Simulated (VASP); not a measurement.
The cell holds one HfC (rock salt) (110) slab, with vacuum along c, ions free to move until forces fall under 0.03 eV/Å, no reconstruction beyond this cell, dipole correction on.

Consider the following.

```yaml
crystal:
  lattice:
    - [3.28612, 0.00000, 0.00000]
    - [0.00000, 4.64728, 0.00000]
    - [0.00000, 0.00000, 24.88190]
  atoms:
    - { symbol: Hf, position: [0.00000, 0.00000, 0.34100] }
    - { symbol: Hf, position: [0.50000, 0.50000, 0.39913] }
    - { symbol: Hf, position: [0.00000, 0.00000, 0.46914] }
    - { symbol: Hf, position: [0.50000, 0.50000, 0.53086] }
    - { symbol: Hf, position: [0.00000, 0.00000, 0.60087] }
    - { symbol: Hf, position: [0.50000, 0.50000, 0.65900] }
    - { symbol: C, position: [0.50000, 0.00000, 0.39812] }
    - { symbol: C, position: [0.00000, 0.50000, 0.33815] }
    - { symbol: C, position: [0.50000, 0.00000, 0.53180] }
    - { symbol: C, position: [0.00000, 0.50000, 0.46820] }
    - { symbol: C, position: [0.50000, 0.00000, 0.66185] }
    - { symbol: C, position: [0.00000, 0.50000, 0.60188] }
```

The numbers are results of PBE GGA, VASP's PBE PAW potentials (set 64) (plane waves; VASP), not measurements. Run with 450 eV cut-off, 8×6×1 Γ-centred mesh, first-order Methfessel-Paxton smearing of 0.10 eV, potentials Hf_pv C.

Slab and bulk use different k-meshes, so the surface energy is good to a few per cent at best. Unless said otherwise, spin-orbit coupling is left out, though it shifts the bands of the heavy elements here.

```
Property                                                     Value
------------------------  ----------------------------------------
surface energy                                           3.58 J/m²
work function                                              3.52 eV
band gap (on the k-mesh)  none (metal, semimetal or under 0.01 eV)
```

The cell is a thin slab with vacuum, built from HfC (rock salt): (110) face.
